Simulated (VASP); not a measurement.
Level of theory: PBE GGA with spin-orbit coupling, VASP's PBE PAW potentials (set 64) (plane waves; VASP 6.6.1).

The input files of a VASP run:

**KPOINTS**
```
Automatic mesh
0
Gamma
9 9 1
0 0 0
```

### POSCAR
```
WSe2
1
    3.2744470000     0.0000000000     0.0000000000
   -1.6372230000     2.8357550000     0.0000000000
    0.0000000000     0.0000000000    22.1930000000
W Se
2 4
Direct
  0.6666670000   0.3333330000   0.6547470000
  0.3333330000   0.6666670000   0.3452530000
  0.3333330000   0.6666670000   0.7296440000
  0.6666670000   0.3333330000   0.2703560000
  0.6666670000   0.3333330000   0.4201500000
  0.3333330000   0.6666670000   0.5798500000
```

INCAR:
```
SYSTEM = WSe2
PREC = Accurate; ENCUT = 300; LREAL = .False.
LASPH = .True.
EDIFF = 1E-6; NELM = 100; ALGO = Normal
LMAXMIX = 6
ISMEAR = 1; SIGMA = 0.2
GGA = PE; GGA_COMPAT = .False.
MAGMOM = 18*0.0; LSORBIT = .True.; LNONCOLLINEAR = .True.
ISIF = 2
LWAVE = .False.; LCHARG = .False.; LORBIT = 11
DIPOL = 0.5 0.5 0.5
LDIPOL = .True.; IDIPOL = 3
```

POTCAR, in this order: W_sv Se (PBE.64 set). Program: vasp_ncl.

The run wrote:

**OUTCAR**
```
 ion  position               nearest neighbor table
   1  0.667  0.333  0.655-   3 2.52   6 2.52   3 2.52   6 2.52   3 2.52   6 2.52
   2  0.333  0.667  0.345-   4 2.52   5 2.52   4 2.52   5 2.52   4 2.52   5 2.52
   3  0.333  0.667  0.730-   1 2.52   1 2.52   1 2.52
   4  0.667  0.333  0.270-   2 2.52   2 2.52   2 2.52
   5  0.667  0.333  0.420-   2 2.52   2 2.52   2 2.52
   6  0.333  0.667  0.580-   1 2.52   1 2.52   1 2.52
  LATTYP: Found a hexagonal cell.
 ALAT       =     3.2744470000
 C/A-ratio  =     6.7776329866
 Subroutine PRICEL returns:
 Original cell was already a primitive cell.
 Subroutine GETGRP returns: Found 12 space group operations
The static configuration has the point symmetry D_3d.
The dynamic configuration has the point symmetry D_3d.
The overall configuration has the point symmetry D_3d.
 Subroutine INISYM returns: Found 12 space group operations
 Subroutine IBZKPT returns following result:
 Found     12 irreducible k-points:

 Following reciprocal coordinates:
            Coordinates               Weight
  0.000000  0.000000  0.000000      1.000000
  0.111111  0.000000  0.000000      6.000000
  0.222222  0.000000  0.000000      6.000000
  0.333333  0.000000  0.000000      6.000000
  0.444444  0.000000  0.000000      6.000000
  0.111111  0.111111  0.000000      6.000000
  0.222222  0.111111  0.000000     12.000000
  0.333333  0.111111  0.000000     12.000000
  0.444444  0.111111  0.000000      6.000000
  0.222222  0.222222  0.000000      6.000000
  0.333333  0.222222  0.000000     12.000000
  0.333333  0.333333  0.000000      2.000000
   k-points           NKPTS =     12   k-points in BZ     NKDIM =     12   number of bands    NBANDS=     62
   number of dos      NEDOS =    301   number of ions     NIONS =      6
   total plane-waves  NPLWV =  40824
   dimension x,y,z NGX =    18 NGY =   18 NGZ =  126
   dimension x,y,z NGXF=    36 NGYF=   36 NGZF=  252
   ions per type =               2   4
   PREC   = accura    normal or accurate (medium, high low for compatibility)
   ISTART =      0    job   : 0-new  1-cont  2-samecut
   ICHARG =      2    charge: 1-file 2-atom 10-const
   ISPIN  =      1    spin polarized calculation?
   LNONCOLLINEAR =      T non collinear calculations
   LSORBIT =      T    spin-orbit coupling
   INIWAV =      1    electr: 0-lowe 1-rand  2-diag
   ENCUT  =  300.0 eV  22.05 Ry    4.70 a.u.   4.62  4.62 31.34*2*pi/ulx,y,z
   NELM   =    100;   NELMIN=  2; NELMDL= -5     # of ELM steps
   EDIFF  = 0.1E-05   stopping-criterion for ELM
   LREAL  =      F    real-space projection
   NLSPLINE    = F    spline interpolate recip. space projectors
   LMAXMIX     =    6 max onsite mixed and CHGCAR
   VOSKOWN=      0    Vosko Wilk Nusair interpolation
   EDIFFG = 0.1E-04   stopping-criterion for IOM
   NSW    =      0    number of steps for IOM
   NBLOCK =      1;   KBLOCK =      1    inner block; outer block
   IBRION =     -1    ionic relax: 0-MD 1-quasi-New 2-CG
   NFREE  =      0    steps in history (QN), initial steepest desc. (CG)
   ISIF   =      2    stress and relaxation
   ISYM   =      2    0-nonsym 1-usesym 2-fastsym
   TEIN   =    0.0    initial temperature
   TEBEG  =    0.0;   TEEND  =   0.0 temperature during run
   SMASS  =  -3.00    Nose mass-parameter (am)
   PSTRESS=    0.0 pullay stress
   NELECT =      52.0000    total number of electrons
   EFERMI =   0.00;   METHOD = LEGACY
   ISMEAR =     1;   SIGMA  =   0.20  broadening in eV -4-tet -1-fermi 0-gaus
   IALGO  =     38    algorithm
   LDIAG  =      T    sub-space diagonalisation (order eigenvalues)
   IMIX   =      4    mixing-type and parameters
     AMIX     =   0.40;   BMIX     =  1.00
     AMIX_MAG =   1.60;   BMIX_MAG =  1.00
     AMIN     =   0.10
   GGA     = PE    functional components
...
```

File OSZICAR:
```
       N       E                     dE             d eps       ncg     rms          rms(c)
DAV:   1     0.394701616441E+03    0.39470E+03   -0.22035E+04  1808   0.100E+03
DAV:   2    -0.166531280929E+02   -0.41135E+03   -0.40217E+03  1812   0.316E+02
DAV:   3    -0.454602851529E+02   -0.28807E+02   -0.28459E+02  1732   0.820E+01
DAV:   4    -0.466408897469E+02   -0.11806E+01   -0.11751E+01  2040   0.158E+01
DAV:   5    -0.466657702808E+02   -0.24881E-01   -0.24853E-01  1944   0.243E+00    0.309E+01
DAV:   6    -0.451573547988E+02    0.15084E+01   -0.94340E+00  1836   0.177E+01    0.117E+01
DAV:   7    -0.449275791400E+02    0.22978E+00   -0.38884E+00  1816   0.856E+00    0.569E+00
DAV:   8    -0.447828642121E+02    0.14471E+00   -0.52460E-01  1878   0.435E+00    0.137E+00
DAV:   9    -0.447818906250E+02    0.97359E-03   -0.91288E-02  1986   0.144E+00    0.650E-01
DAV:  10    -0.447797478196E+02    0.21428E-02   -0.71767E-03  1834   0.535E-01    0.308E-01
DAV:  11    -0.447790522185E+02    0.69560E-03   -0.32967E-03  2016   0.315E-01    0.715E-02
DAV:  12    -0.447788031156E+02    0.24910E-03   -0.19926E-04  1802   0.927E-02    0.436E-02
DAV:  13    -0.447786027686E+02    0.20035E-03   -0.16647E-04  1768   0.516E-02    0.248E-02
DAV:  14    -0.447785189062E+02    0.83862E-04   -0.78336E-05  1634   0.295E-02    0.135E-02
DAV:  15    -0.447785787192E+02   -0.59813E-04   -0.15300E-05  1656   0.181E-02    0.106E-02
DAV:  16    -0.447787724653E+02   -0.19375E-03   -0.49722E-05  1514   0.235E-02    0.665E-03
DAV:  17    -0.447788729661E+02   -0.10050E-03   -0.56044E-06  1624   0.883E-03    0.596E-03
DAV:  18    -0.447789362628E+02   -0.63297E-04   -0.21739E-06  1384   0.669E-03    0.213E-03
DAV:  19    -0.447789728454E+02   -0.36583E-04   -0.10646E-06  1208   0.363E-03    0.289E-03
DAV:  20    -0.447789892154E+02   -0.16370E-04   -0.40772E-07  1144   0.227E-03    0.173E-03
DAV:  21    -0.447789960710E+02   -0.68556E-05   -0.32142E-07  1104   0.183E-03    0.256E-04
DAV:  22    -0.447789972571E+02   -0.11861E-05   -0.61789E-08  1072   0.867E-04    0.314E-04
DAV:  23    -0.447789974866E+02   -0.22950E-06   -0.16366E-08  1024   0.491E-04
   1 F= -.44778997E+02 E0= -.44779143E+02  d E =0.435296E-03  mag=     0.0000     0.0000    -0.0000
```

**OUTCAR**
```
------------------------ aborting loop because EDIFF is reached ----------------------------------------
  FORCE on cell =-STRESS in cart. coord.  units (eV):
  Direction    XX          YY          ZZ          XY          YZ          ZX
  --------------------------------------------------------------------------------------
  Total        4.1776069      4.1776090      4.4887502      0.0000007      0.0000000     -0.0000000
  in kB       32.4799585     32.4799748     34.8990284      0.0000057      0.0000000     -0.0000000
  external PRESSURE =      33.2863206 kB  Pullay stress =       0.0000000 kB
  volume of cell :      206.07
      direct lattice vectors                 reciprocal lattice vectors
     3.274447000  0.000000000  0.000000000     0.305395079  0.176319833  0.000000000
    -1.637223000  2.835755000  0.000000000     0.000000000  0.352639773  0.000000000
     0.000000000  0.000000000 22.193000000     0.000000000  0.000000000  0.045059253
 POSITION                                       TOTAL-FORCE (eV/Angst)
 -----------------------------------------------------------------------------------
      1.63723      0.94525     14.53080         0.000000     -0.000000      0.020020
     -0.00000      1.89050      7.66220        -0.000000      0.000000     -0.020020
     -0.00000      1.89050     16.19299         0.000000      0.000000      0.674913
      1.63723      0.94525      6.00001        -0.000000      0.000000     -0.674913
      1.63723      0.94525      9.32439         0.000000      0.000000      0.650510
     -0.00000      1.89050     12.86861        -0.000000     -0.000000     -0.650510
 -----------------------------------------------------------------------------------
    total drift:                                0.000000      0.000000      0.000000
  FREE ENERGIE OF THE ION-ELECTRON SYSTEM (eV)
  ---------------------------------------------------
  free  energy   TOTEN  =       -44.7789974866 eV

  energy  without entropy=      -44.7794327823  energy(sigma->0) =      -44.77914259

 total charge

# of ion       s       p       d       tot
------------------------------------------
    1        2.314   6.294   3.411  12.019
    2        2.314   6.294   3.411  12.019
    3        1.474   2.366   0.072   3.913
    4        1.474   2.366   0.072   3.913
    5        1.475   2.365   0.073   3.913
    6        1.475   2.365   0.073   3.913
--------------------------------------------------
tot         10.527  22.050   7.112  39.689

 magnetization (x)

# of ion       s       p       d       tot
------------------------------------------
    1        0.000   0.000  -0.000  -0.000
    2        0.000  -0.000   0.000  -0.000
    3       -0.000   0.000  -0.000   0.000
    4        0.000   0.000  -0.000   0.000
    5       -0.000   0.000   0.000   0.000
    6       -0.000   0.000   0.000   0.000
--------------------------------------------------
tot         -0.000   0.000  -0.000   0.000

 magnetization (y)

# of ion       s       p       d       tot
------------------------------------------
    1       -0.000  -0.000   0.000   0.000
    2        0.000  -0.000   0.000   0.000
    3        0.000   0.000   0.000   0.000
    4        0.000   0.000   0.000   0.000
    5        0.000  -0.000   0.000  -0.000
    6        0.000  -0.000   0.000  -0.000
--------------------------------------------------
tot          0.000  -0.000   0.000  -0.000

 magnetization (z)

# of ion       s       p       d       tot
------------------------------------------
    1        0.000   0.000   0.000   0.000
    2        0.000   0.000   0.000   0.000
    3        0.000   0.000   0.000   0.000
    4        0.000   0.000   0.000   0.000
    5        0.000   0.000   0.000   0.000
    6        0.000   0.000   0.000   0.000
--------------------------------------------------
tot          0.000   0.000   0.000   0.000

 Ion:    1  E_soc:     -1.5245790

 Ion:    2  E_soc:     -1.5245790

 Ion:    3  E_soc:     -0.0422767

 Ion:    4  E_soc:     -0.0422767

 Ion:    5  E_soc:     -0.0423697

 Ion:    6  E_soc:     -0.0423697
```
(Selected blocks of OUTCAR.)

At this cut-off the stress carries a Pulay error, which pulls relaxed volumes low. The cell holds a wide vacuum, so values per volume refer to the whole cell.

The cell is a bilayer of 2H-stacked WSe2 with vacuum. Its geometry is compressed and was not relaxed: forces of up to 0.67 eV/Å remain, so the energy and stress are not those of the equilibrium bilayer.
